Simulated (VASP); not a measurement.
OSZICAR of a VASP run on Li3N (alpha):

File OSZICAR:
```
       N       E                     dE             d eps       ncg     rms          rms(c)
DAV:   1     0.807724800848E+02    0.80772E+02   -0.47320E+03  8316   0.451E+02
DAV:   2    -0.101527728827E+02   -0.90925E+02   -0.84801E+02  9798   0.142E+02
DAV:   3    -0.196566891793E+02   -0.95039E+01   -0.92379E+01 15519   0.322E+01
DAV:   4    -0.198016139459E+02   -0.14492E+00   -0.14483E+00  9896   0.486E+00
DAV:   5    -0.198025870107E+02   -0.97306E-03   -0.97301E-03 11147   0.333E-01    0.984E+00
DAV:   6    -0.159576059311E+02    0.38450E+01   -0.13047E+01 10591   0.780E+00    0.468E+00
DAV:   7    -0.157219406959E+02    0.23567E+00   -0.61090E-01 10083   0.273E+00    0.223E+00
DAV:   8    -0.156472989470E+02    0.74642E-01   -0.34633E-01 10636   0.174E+00    0.144E+00
DAV:   9    -0.156277300421E+02    0.19569E-01   -0.17616E-02 10245   0.439E-01    0.575E-01
DAV:  10    -0.156266416476E+02    0.10884E-02   -0.34546E-03 11155   0.123E-01    0.633E-02
DAV:  11    -0.156266060178E+02    0.35630E-04   -0.17113E-04 11154   0.458E-02    0.393E-02
DAV:  12    -0.156266119743E+02   -0.59565E-05   -0.79441E-06 10047   0.119E-02    0.103E-02
DAV:  13    -0.156266093727E+02    0.26016E-05   -0.80874E-06 10306   0.730E-03    0.266E-03
DAV:  14    -0.156266091427E+02    0.23003E-06   -0.22958E-07 10688   0.166E-03    0.176E-03
DAV:  15    -0.156266094968E+02   -0.35405E-06   -0.50345E-08  7792   0.769E-04    0.206E-04
DAV:  16    -0.156266094477E+02    0.49024E-07   -0.14319E-08  5546   0.335E-04
   1 F= -.15626609E+02 E0= -.15626609E+02  d E =-.112860E-15
 imaginary and real dielectric function
```

**Question.** Which electronic solver shows in the log?

**Answer.** It is blocked Davidson (ALGO = Normal, or the opening steps of other solvers). The INCAR had ALGO = Normal.

**Question.** Can the final energy be trusted as converged?

**Answer.** The calculation finished and met its thresholds. It stopped with EDIFF = 1E-7, NELM = 100 (PBE GGA, plane waves, VASP's PBE PAW potentials (set 64)). The dielectric response may not be converged in the k-mesh; for small gaps it tends to come out too large.

The compound is Li3N in the alpha structure. It was relaxed first.
